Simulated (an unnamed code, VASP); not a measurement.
**SnGeTe2: VASP beside the unnamed code**

```xyz
4
Lattice="4.3714 0.0546 0.0000 0.0546 4.3714 0.0000 0.0000 0.0000 6.1888" Properties=species:S:1:pos:R:3 pbc="T T T"
Ge    0.0000    0.0000    0.0000
Te    0.0000    0.0000    3.0944
Te    2.2130    2.2130    0.0000
Sn    2.2130    2.2130    3.0944
```

Change from the starting cell: shear_xy strain +2.5%.

Alike in both runs: task single point; functional r2SCAN; k mesh 6 × 6 × 4; occupations fermi-dirac, width 0.02 eV; no spin polarisation.

```csv
,VASP,unnamed code
version,VASP 6.6.1,unnamed code
potentials or method,"VASP PAW PBE potentials, release 64 (Ge_d, Te, Sn_d)","plane waves, PAW"
plane-wave cutoff (eV),520,500
valence electrons in the cell,40,60
```

|  | VASP | unnamed code | unnamed code less VASP |
| --- | --- | --- | --- |
| pressure (GPa) | 0.0 | 0.1 | +0.02 |
| largest component of the traceless stress (GPa) | 1.55 | 1.54 | -0.006 |

The two sets of potentials don't hold the same shells in valence.

Caveats: the PAW data sets were made with another functional, which shifts forces and pressure a little (VASP).
